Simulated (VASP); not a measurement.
All values below come from PBEsol GGA, VASP's PBE PAW potentials (set 64) (plane waves; VASP).

Input for VASP

**KPOINTS**
```
Automatic
0
Gamma
 13 13 13
0 0 0
```

POSCAR:
```
YN
1
    0.0000000000     2.3852963660     2.3852963660
    2.3852963660     0.0000000000     2.3852963660
    2.3852963660     2.3852963660     0.0000000000
Y N
1 1
Direct
  0.0000000000   0.0000000000   0.0000000000
  0.5000000000   0.5000000000   0.5000000000
```

**INCAR**
```
ALGO = Normal
EDIFF = 1E-6
EDIFFG = -0.02
ENCUT = 620
GGA = PS
IBRION = 2
ISIF = 3
ISMEAR = 1
LASPH = .TRUE.
LCHARG = .FALSE.
LMAXMIX = 4
LREAL = .FALSE.
LWAVE = .FALSE.
NELM = 100
NSW = 40
PREC = Accurate
PSTRESS = 100
SIGMA = 0.1
SYSTEM = YN
```

POTCAR, in this order: Y_sv N (PBE.64 set). Program: vasp_std.

Output of the run:

### OUTCAR
```
 ion  position               nearest neighbor table
   1  0.000  0.000  0.000-   2 2.39   2 2.39   2 2.39   2 2.39   2 2.39   2 2.39
   2  0.500  0.500  0.500-   1 2.39   1 2.39   1 2.39   1 2.39   1 2.39   1 2.39
  LATTYP: Found a face centered cubic cell.
 ALAT       =     4.7705927320
 Subroutine PRICEL returns:
 Original cell was already a primitive cell.
 Subroutine GETGRP returns: Found 48 space group operations
The static configuration has the point symmetry O_h .
The dynamic configuration has the point symmetry O_h .
 Subroutine INISYM returns: Found 48 space group operations
 Subroutine IBZKPT returns following result:
 Found     84 irreducible k-points:

 Following reciprocal coordinates:
            Coordinates               Weight
  0.000000  0.000000  0.000000      1.000000
  0.076923  0.000000  0.000000      8.000000
  0.153846  0.000000  0.000000      8.000000
  0.230769  0.000000  0.000000      8.000000
  0.307692  0.000000  0.000000      8.000000
  0.384615  0.000000  0.000000      8.000000
  0.461538  0.000000  0.000000      8.000000
  0.076923  0.076923  0.000000      6.000000
  0.153846  0.076923  0.000000     24.000000
  0.230769  0.076923  0.000000     24.000000
  0.307692  0.076923  0.000000     24.000000
  0.384615  0.076923  0.000000     24.000000
  0.461538  0.076923  0.000000     24.000000
 -0.461538  0.076923  0.000000     24.000000
 -0.384615  0.076923  0.000000     24.000000
 -0.307692  0.076923  0.000000     24.000000
 -0.230769  0.076923  0.000000     24.000000
 -0.153846  0.076923  0.000000     24.000000
 -0.076923  0.076923  0.000000     12.000000
  0.153846  0.153846  0.000000      6.000000
  0.230769  0.153846  0.000000     24.000000
  0.307692  0.153846  0.000000     24.000000
  0.384615  0.153846  0.000000     24.000000
  0.461538  0.153846  0.000000     24.000000
...
```

**OSZICAR**
```
       N       E                     dE             d eps       ncg     rms          rms(c)
DAV:   1     0.616100116364E+02    0.61610E+02   -0.97629E+03  2024   0.155E+03
DAV:   2    -0.187891101299E+02   -0.80399E+02   -0.74144E+02  2580   0.289E+02
DAV:   3    -0.223499025235E+02   -0.35608E+01   -0.35300E+01  2692   0.545E+01
DAV:   4    -0.224568677945E+02   -0.10697E+00   -0.10687E+00  2556   0.861E+00
DAV:   5    -0.224594388154E+02   -0.25710E-02   -0.25708E-02  2664   0.114E+00    0.376E+01
DAV:   6    -0.192501374367E+02    0.32093E+01   -0.15522E+01  2448   0.314E+01    0.364E+01
DAV:   7    -0.191124732718E+02    0.13766E+00   -0.12363E+00  2548   0.855E+00    0.261E+01
DAV:   8    -0.190984558838E+02    0.14017E-01   -0.23341E-01  2532   0.469E+00    0.801E+00
DAV:   9    -0.190893546619E+02    0.91012E-02   -0.39053E-02  2612   0.166E+00    0.757E-01
DAV:  10    -0.190893678678E+02   -0.13206E-04   -0.59161E-04  2424   0.259E-01    0.660E-01
DAV:  11    -0.190894281236E+02   -0.60256E-04   -0.10320E-03  2312   0.353E-01    0.103E-01
DAV:  12    -0.190894199536E+02    0.81700E-05   -0.80486E-05  2380   0.950E-02    0.116E-01
DAV:  13    -0.190894198794E+02    0.74182E-07   -0.29311E-06  2468   0.198E-02
   1 F= -.17395291E+02 E0= -.17395289E+02  d E =-.173953E+02
```

### OUTCAR
```
------------------------ aborting loop because EDIFF is reached ----------------------------------------
  FORCE on cell =-STRESS in cart. coord.  units (eV):
  Direction    XX          YY          ZZ          XY          YZ          ZX
  --------------------------------------------------------------------------------------
  Total        1.6729832      1.6729832      1.6729832      0.0000000      0.0000000      0.0000000
  in kB       98.7518216     98.7518216     98.7518216      0.0000000      0.0000000      0.0000000
  external PRESSURE =      -1.2481784 kB  Pullay stress =     100.0000000 kB
  volume of cell :       27.14
      direct lattice vectors                 reciprocal lattice vectors
     0.000000000  2.385296366  2.385296366    -0.209617558  0.209617558  0.209617558
     2.385296366  0.000000000  2.385296366     0.209617558 -0.209617558  0.209617558
     2.385296366  2.385296366  0.000000000     0.209617558  0.209617558 -0.209617558
 POSITION                                       TOTAL-FORCE (eV/Angst)
 -----------------------------------------------------------------------------------
      0.00000      0.00000      0.00000         0.000000      0.000000     -0.000000
      2.38530      2.38530      2.38530        -0.000000     -0.000000      0.000000
 -----------------------------------------------------------------------------------
    total drift:                                0.000000      0.000000      0.000000
  FREE ENERGIE OF THE ION-ELECTRON SYSTEM (eV)
  ---------------------------------------------------
  free  energy   TOTEN  =       -19.0894198794 eV

  energy  without entropy=      -19.0894136223  energy(sigma->0) =      -19.08941779
  enthalpy is  TOTEN    =       -17.3952909726 eV   P V=        1.6941289068

 reached required accuracy - stopping structural energy minimisation
```
(Selected blocks of OUTCAR.)

The compound is YN in the rock salt structure. It was relaxed first under an external pressure of 10 GPa.
